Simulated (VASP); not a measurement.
Computed with vdW-DF-cx, VASP's PBE PAW potentials (set 64) (plane waves; VASP).

Input for VASP

**INCAR**
```
SYSTEM = InAs
PREC = Accurate
ENCUT = 520
EDIFF = 1E-6
NELM = 100
ALGO = Normal
LREAL = .FALSE.
LASPH = .TRUE.
ISMEAR = 1
SIGMA = 0.1
GGA = CX
LUSE_VDW = .TRUE.
AGGAC = 0.0
LMAXMIX = 4
LWAVE = .FALSE.
LCHARG = .FALSE.
IBRION = 2
ISIF = 3
NSW = 60
EDIFFG = -0.01
```

### POSCAR
```
InAs
1.0
  0.0000000000   3.0565272764   3.0565272764
  3.0565272764   0.0000000000   3.0565272764
  3.0565272764   3.0565272764   0.0000000000
In As
1 1
Direct
  0.0000000000   0.0000000000   0.0000000000
  0.2500000000   0.2500000000   0.2500000000
```

### KPOINTS
```
Automatic mesh
0
Gamma
9 9 9
0 0 0
```

POTCAR, in this order: In_d As (PBE.64 set). Program: vasp_std.

Unless said otherwise, spin-orbit coupling is left out, though it shifts the bands of the heavy elements here.

Question: Estimate the energy per atom (σ→0), band gap (on the k-mesh).

Answer: 
```yaml
energy per atom (σ→0): -1.598 eV/atom
band gap (on the k-mesh): none (metal, semimetal or under 0.01 eV)
```

### OSZICAR
```
...
DAV:   7    -0.319472637535E+01    0.22016E-01   -0.12716E-01  1268   0.354E+00    0.671E-01
DAV:   8    -0.319485910857E+01   -0.13273E-03   -0.12006E-02  1114   0.158E+00    0.180E-01
DAV:   9    -0.319535594155E+01   -0.49683E-03   -0.11957E-03  1045   0.457E-01    0.107E-01
DAV:  10    -0.319543403018E+01   -0.78089E-04   -0.14055E-04  1370   0.146E-01    0.725E-02
DAV:  11    -0.319547096152E+01   -0.36931E-04   -0.12311E-04   960   0.120E-01    0.546E-02
DAV:  12    -0.319547153647E+01   -0.57495E-06   -0.10328E-05   970   0.254E-02    0.133E-02
DAV:  13    -0.319547171605E+01   -0.17957E-06   -0.17084E-06   994   0.844E-03
   1 F= -.31954717E+01 E0= -.31955577E+01  d E =-.319547E+01
```

The compound is InAs in the zinc blende structure. It was relaxed first. The start is the result of an earlier pass.
